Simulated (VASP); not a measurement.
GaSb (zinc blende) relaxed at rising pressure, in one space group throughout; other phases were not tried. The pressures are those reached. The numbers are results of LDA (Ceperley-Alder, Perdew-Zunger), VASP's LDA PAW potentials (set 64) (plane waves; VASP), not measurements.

```json
[
 {"P (GPa)": "-0.05", "V (Å³/atom)": "27.766", "k-mesh": "8×8×8"},
 {"P (GPa)": "4.93", "V (Å³/atom)": "25.767", "k-mesh": "8×8×8"},
 {"P (GPa)": "9.89", "V (Å³/atom)": "24.369", "k-mesh": "8×8×8"},
 {"P (GPa)": "19.93", "V (Å³/atom)": "22.383", "k-mesh": "8×8×8"},
 {"P (GPa)": "29.91", "V (Å³/atom)": "21.001", "k-mesh": "8×8×8"}
]
```

All rows shown use one mesh. The run at 45.01 GPa, which is asked for below, used a 12×12×12 mesh and another smearing, which can add a small step of its own.

Task: Fit an equation of state and predict the volume at 45.01 GPa.

Result: Least squares on the third-order Birch-Murnaghan form, P = (3B0/2)(y⁷ − y⁵)[1 + (3/4)(B′ − 4)(y² − 1)] with y = (V0/V)^(1/3), gives V0 = 27.735 Å³/atom, B0 = 57 GPa and B′ = 4.5, and so 19.498 Å³/atom. The run gave 19.482 Å³/atom, -0.1 % from the fit.

Pressures at which the relaxation failed are left out.

The compound is GaSb in the zinc blende structure.
